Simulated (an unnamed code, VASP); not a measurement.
# Cross-check of GaSb between VASP and the unnamed code, part 2 of 2

Wanted: the spread between two codes on one cell, functional and k mesh. The cell is taken from a series of runs on this material, whose earlier steps may have relaxed, scaled, displaced or heated it; both programs get it as it stands.

VASP 6.6.1 and the unnamed code.

So far: Starting point; the unnamed code: relaxation of cell and atoms, LDA.

**3. VASP: relaxation of cell and atoms, LDA**

Level of this step: LDA; plane waves and PAW (Ga_d, Sb) (VASP).

The same cell, functional (in two slightly different forms), mesh and smearing now go to VASP, with its own data sets.

Lines of VASP's logs that name or quote its potential files are left out.

Contents of INCAR:

```
SYSTEM = GaSb
PREC = Accurate
ENCUT = 500
EDIFF = 1E-07
NELM = 120
ISMEAR = 0
SIGMA = 0.02
LREAL = .FALSE.
ALGO = Normal
GGA = PW92
NBANDS = 44
LORBIT = 11
LWAVE = .FALSE.
LCHARG = .FALSE.
ISIF = 3
IBRION = 2
NSW = 80
EDIFFG = -0.005
LASPH = .TRUE.
GGA_COMPAT = .FALSE.
NELMIN = 4
KPAR = 2
```

Contents of POSCAR:

```
GaSb
1.0
    6.0482390000      0.0000000000      0.0000000000
    0.0000000000      6.0482390000      0.0000000000
    0.0000000000      0.0000000000      6.0482390000
Ga Sb
4 4
Direct
    0.0000000413      0.0000000413      0.0000000413
    0.5000000413      0.5000000413      0.0000000413
    0.5000000413      0.0000000413      0.5000000413
    0.0000000413      0.5000000413      0.5000000413
    0.2500000413      0.2500000413      0.2500000413
    0.7500000413      0.7500000413      0.2500000413
    0.7500000413      0.2500000413      0.7500000413
    0.2500000413      0.7500000413      0.7500000413
```

Contents of KPOINTS:

```
Automatic mesh
0
Gamma
6 6 6
0 0 0
```

The projector-augmented-wave data sets are Ga_d and Sb (LDA family, release 64).

Started as:

```console
$ mpirun -np 2 vasp_std
```

Numbers of over 12 decimals in the logs are rounded to 6 here.

Log:

```text
[banner, memory and clock lines left out]
running    2 mpi-ranks, on    1 nodes
 distrk:  each k-point on    1 cores,    2 groups
 distr:  one band on    1 cores,    1 groups

 POSCAR found type information on POSCAR GaSb
 POSCAR found :  2 types and       8 ions
|                                                                             |
|               ----> ADVICE to this user running VASP <----                  |
|                                                                             |
|     You enforced a specific xc type in the INCAR file but a different       |
|     [... a line on the potential file left out ...]
|     I HOPE YOU KNOW WHAT YOU ARE DOING!                                     |
|                                                                             |

 LDA part: xc-table for (Slater(with rela. corr.)+PW92), standard interpolation
 POSCAR, INCAR and KPOINTS ok, starting setup
 FFT: planning ... GRIDC
 FFT: planning ... GRID_SOFT
 FFT: planning ... GRID
 WAVECAR not read
 entering main loop
       N       E                     dE             d eps       ncg     rms          rms(c)
DAV:   1     0.578203574254E+03    0.57820E+03   -0.31304E+04  1820   0.204E+03
DAV:   2     0.513097672926E+02   -0.52689E+03   -0.51456E+03  1928   0.524E+02
DAV:   3    -0.303398978360E+02   -0.81650E+02   -0.78950E+02  2016   0.158E+02
DAV:   4    -0.350396465461E+02   -0.46997E+01   -0.46388E+01  2116   0.382E+01
DAV:   5    -0.351770341353E+02   -0.13739E+00   -0.13688E+00  2468   0.651E+00    0.693E+00
DAV:   6    -0.348115423937E+02    0.36549E+00   -0.39619E-01  2324   0.624E+00    0.398E+00
DAV:   7    -0.346636969367E+02    0.14785E+00   -0.31892E-01  1996   0.266E+00    0.525E-01
DAV:   8    -0.346642811338E+02   -0.58420E-03   -0.40559E-02  2024   0.181E+00    0.163E-01
DAV:   9    -0.346647170611E+02   -0.43593E-03   -0.48500E-03  2452   0.480E-01    0.645E-02
DAV:  10    -0.346647183356E+02   -0.12745E-05   -0.35218E-04  2084   0.183E-01    0.212E-02
DAV:  11    -0.346647308931E+02   -0.12558E-04   -0.62443E-05  2460   0.494E-02    0.620E-03
DAV:  12    -0.346647314103E+02   -0.51718E-06   -0.37078E-06  2052   0.100E-02    0.221E-03
DAV:  13    -0.346647312996E+02    0.11067E-06   -0.67160E-07  1912   0.820E-03    0.473E-04
DAV:  14    -0.346647313064E+02   -0.67666E-08   -0.11389E-07  1060   0.282E-03
   1 F= -.34664731E+02 E0= -.34664731E+02  d E =-.346647E+02
 curvature:   0.00 expect dE= 0.000E+00 dE for cont linesearch  0.000E+00
 trial: gam= 0.00000 g(F)=  0.626E-41 g(S)=  0.120E-02 ort = 0.000E+00 (trialstep = 0.100E+01)
 search vector abs. value=  0.120E-02
 bond charge predicted
       N       E                     dE             d eps       ncg     rms          rms(c)
DAV:   1    -0.346782405987E+02   -0.13509E-01   -0.19363E-01  2112   0.479E+00    0.661E-01
DAV:   2    -0.346680872895E+02    0.10153E-01   -0.26813E-02  2036   0.191E+00    0.306E-01
DAV:   3    -0.346653587255E+02    0.27286E-02   -0.38700E-03  2128   0.633E-01    0.630E-02
DAV:   4    -0.346650812421E+02    0.27748E-03   -0.68587E-04  1960   0.252E-01    0.196E-02
DAV:   5    -0.346650668961E+02    0.14346E-04   -0.47195E-05  2280   0.593E-02    0.742E-03
DAV:   6    -0.346650648496E+02    0.20465E-05   -0.13699E-05  2112   0.405E-02    0.187E-03
DAV:   7    -0.346650647927E+02    0.56858E-07   -0.23246E-06  2696   0.133E-02    0.126E-03
DAV:   8    -0.346650647576E+02    0.35114E-07   -0.36031E-07  1420   0.523E-03
   2 F= -.34665065E+02 E0= -.34665064E+02  d E =-.333451E-03
 trial-energy change:   -0.000333  1 .order   -0.000352   -0.001203    0.000500
 step:   0.6928(harm=  0.7063)  dis= 0.00000  next Energy=   -34.665142 (dE=-0.411E-03)
 bond charge predicted
       N       E                     dE             d eps       ncg     rms          rms(c)
DAV:   1    -0.346663888183E+02   -0.13240E-02   -0.18207E-02  2100   0.146E+00    0.204E-01
DAV:   2    -0.346654270407E+02    0.96178E-03   -0.25714E-03  2036   0.598E-01    0.939E-02
DAV:   3    -0.346651709269E+02    0.25611E-03   -0.35511E-04  2136   0.191E-01    0.198E-02
DAV:   4    -0.346651444589E+02    0.26468E-04   -0.64556E-05  1980   0.765E-02    0.598E-03
DAV:   5    -0.346651431673E+02    0.12916E-05   -0.44496E-06  2268   0.181E-02    0.222E-03
DAV:   6    -0.346651429698E+02    0.19756E-06   -0.12563E-06  1680   0.124E-02    0.648E-04
DAV:   7    -0.346651429554E+02    0.14366E-07   -0.16161E-07  1000   0.413E-03
   3 F= -.34665143E+02 E0= -.34665143E+02  d E =-.411649E-03
 curvature:  -0.35 expect dE=-0.850E-06 dE for cont linesearch -0.850E-06
 trial: gam= 0.00000 g(F)=  0.156E-40 g(S)=  0.241E-05 ort =-0.539E-04 (trialstep = 0.939E+00)
 search vector abs. value=  0.241E-05
 reached required accuracy - stopping structural energy minimisation
```

From OUTCAR (step 3):

```text
ion  position               nearest neighbor table
   1  0.000  0.000  0.000-   5 2.62   6 2.62   7 2.62   8 2.62
   2  0.500  0.500  0.000-   5 2.62   6 2.62   7 2.62   8 2.62
   3  0.500  0.000  0.500-   5 2.62   6 2.62   7 2.62   8 2.62
   4  0.000  0.500  0.500-   5 2.62   6 2.62   7 2.62   8 2.62
   5  0.250  0.250  0.250-   1 2.62   2 2.62   3 2.62   4 2.62
   6  0.750  0.750  0.250-   1 2.62   2 2.62   3 2.62   4 2.62
   7  0.750  0.250  0.750-   1 2.62   2 2.62   3 2.62   4 2.62
   8  0.250  0.750  0.750-   1 2.62   2 2.62   3 2.62   4 2.62

  LATTYP: Found a simple cubic cell.
 ALAT       =     6.0482390000

 Subroutine GETGRP returns: Found 24 space group operations
 (whereof 24 operations were pure point group operations)

The static configuration has the point symmetry T_d .

 Found     20 irreducible k-points:

   k-points           NKPTS =     20   k-points in BZ     NKDIM =     20   number of bands    NBANDS=     44

   dimension x,y,z NGX =    48 NGY =   48 NGZ =   48
   dimension x,y,z NGXF=    96 NGYF=   96 NGZF=   96

   ENCUT  =  500.0 eV  36.75 Ry    6.06 a.u.  11.03 11.03 11.03*2*pi/ulx,y,z

   NELECT =      72.0000    total number of electrons

 k-points in reciprocal lattice and weights: Automatic mesh
   0.00000000  0.00000000  0.00000000       0.005
   0.16666667  0.00000000  0.00000000       0.028
   0.33333333  0.00000000  0.00000000       0.028
   0.50000000  0.00000000  0.00000000       0.014
   0.16666667  0.16666667  0.00000000       0.056
   0.33333333  0.16666667  0.00000000       0.111
   0.50000000  0.16666667  0.00000000       0.056
   0.33333333  0.33333333  0.00000000       0.056
   0.50000000  0.33333333  0.00000000       0.056
[...]
0.50000000  0.50000000  0.33333333       0.028
   0.50000000  0.50000000  0.50000000       0.005

 average (electrostatic) potential at core
       1 -66.6177       2 -66.6177       3 -66.6177       4 -66.6177       5 -88.3777
       6 -88.3777       7 -88.3777       8 -88.3777

 E-fermi :   5.0597

 k-point     1 :       0.0000    0.0000    0.0000
  band No.  band energies     occupation
    ...
     32       2.3242      2.00000
     33       2.3242      2.00000
     34       5.0098      1.99958
     35       5.0098      1.99958
     36       5.0098      1.99958
     37       5.1053      0.00126
     38       5.8095      0.00000
     39       5.8095      0.00000
     40       5.8095      0.00000
     41       6.1178      0.00000
    ...

 k-point     2 :       0.1667    0.0000    0.0000
  band No.  band energies     occupation
    ...
     32       2.4326      2.00000
     33       2.4326      2.00000
     34       3.6362      2.00000
     35       4.6356      2.00000
     36       4.6356      2.00000
     37       5.7613      0.00000
     38       6.3224      0.00000
     39       6.3224      0.00000
     40       6.3646      0.00000
     41       6.4162      0.00000
    ...

 k-point     3 :       0.3333    0.0000    0.0000
  band No.  band energies     occupation
    ...
     32       2.2333      2.00000
     33       2.7527      2.00000
     34       2.7527      2.00000
     35       3.9323      2.00000
     36       3.9323      2.00000
     37       5.8602      0.00000
     38       6.6122      0.00000
     39       7.0313      0.00000
     40       7.5341      0.00000
     41       7.5341      0.00000
    ...

  Total       -0.0115474     -0.0115474     -0.0115474      0.0000000      0.0000000      0.0000000
  in kB       -0.0833502     -0.0833502     -0.0833502      0.0000000      0.0000000      0.0000000
  external PRESSURE =      -0.0833502 kB  Pullay stress =       0.0000000 kB

  energy-cutoff  :      500.00
  volume of cell :      221.97
      direct lattice vectors                 reciprocal lattice vectors
     6.054755790  0.000000000  0.000000000     0.165159428  0.000000000 -0.000000000
     0.000000000  6.054755790  0.000000000     0.000000000  0.165159428  0.000000000
     0.000000000  0.000000000  6.054755790     0.000000000  0.000000000  0.165159428

 POSITION                                       TOTAL-FORCE (eV/Angst)
 -----------------------------------------------------------------------------------
      0.00000      0.00000      0.00000        -0.000000     -0.000000      0.000000
      3.02738      3.02738      0.00000         0.000000      0.000000     -0.000000
      3.02738      0.00000      3.02738        -0.000000     -0.000000     -0.000000
      0.00000      3.02738      3.02738         0.000000     -0.000000     -0.000000
      1.51369      1.51369      1.51369         0.000000      0.000000     -0.000000
      4.54107      4.54107      1.51369        -0.000000      0.000000      0.000000
      4.54107      1.51369      4.54107         0.000000      0.000000      0.000000
      1.51369      4.54107      4.54107         0.000000     -0.000000      0.000000
 -----------------------------------------------------------------------------------
    total drift:                               -0.000502     -0.000502     -0.000502

  FREE ENERGIE OF THE ION-ELECTRON SYSTEM (eV)
  ---------------------------------------------------
  free  energy   TOTEN  =       -34.6651429554 eV

  energy  without entropy=      -34.6651423555  energy(sigma->0) =      -34.66514266

 reached required accuracy - stopping structural energy minimisation

 total charge
# of ion       s       p       d       tot
------------------------------------------
    1        0.921   0.797   9.966  11.684
    2        0.921   0.797   9.966  11.684
    3        0.921   0.797   9.966  11.684
    4        0.921   0.797   9.966  11.684
    5        1.136   1.362   0.031   2.530
    6        1.136   1.362   0.031   2.530
    7        1.136   1.362   0.031   2.530
    8        1.136   1.362   0.031   2.530
--------------------------------------------------
tot          8.228   8.638  39.989  56.854

[... 3 further parts left out ...]
```

**4. Side by side**

Known differences besides the potentials themselves: the data sets hold 112 valence electrons in the unnamed code (on its PAW soft_1 files) and 72 in VASP; the cutoff is 420 eV in the unnamed code and 500 eV in VASP; VASP's log shows a relativistic correction to its local exchange, the unnamed code's none; the unnamed code adds a Pulay correction to the stress that steers its cell, VASP none. Total energies have different zeros and are not compared.

Both answers:

```
                                         quantity  unnamed   VASP  difference
                                      volume (Å³)  221.25  221.97     -0.32 %
edge a after relaxation, in the typed setting (Å)   6.048   6.055     -0.11 %
```

**5. Summary of results**

| Property | Result |
| --- | --- |
| difference in volume (relaxation of cell and atoms, LDA) | -0.32 % |

The difference in volume is -0.32 % (relaxation of cell and atoms, LDA), within the 1.2 % picked in this series as the mark of a large difference, as far as the stopping tolerances let one tell. The data sets hold unlike numbers of valence electrons (112 in the unnamed code and 72 in VASP), so part of the differences may come from the potentials. 1 further pair of this series is not shown here. How closely two codes agree says nothing of how well the functional describes the real material.

[Lines on the potential files, build, host, timing and source positions are cut from VASP's logs without a mark.]

[Logs are printed without paths, hosts, clocks, repeated set-up lines and the standing remarks that a program may print on its own settings, such as how far it seeks lower states.]

[Hosts, paths, dates, database ids (printed as entryN), source tags and the programs' standing remarks are cut or masked in the printed files.]

[VASP runs that did not converge can be left out without a line of their own.]
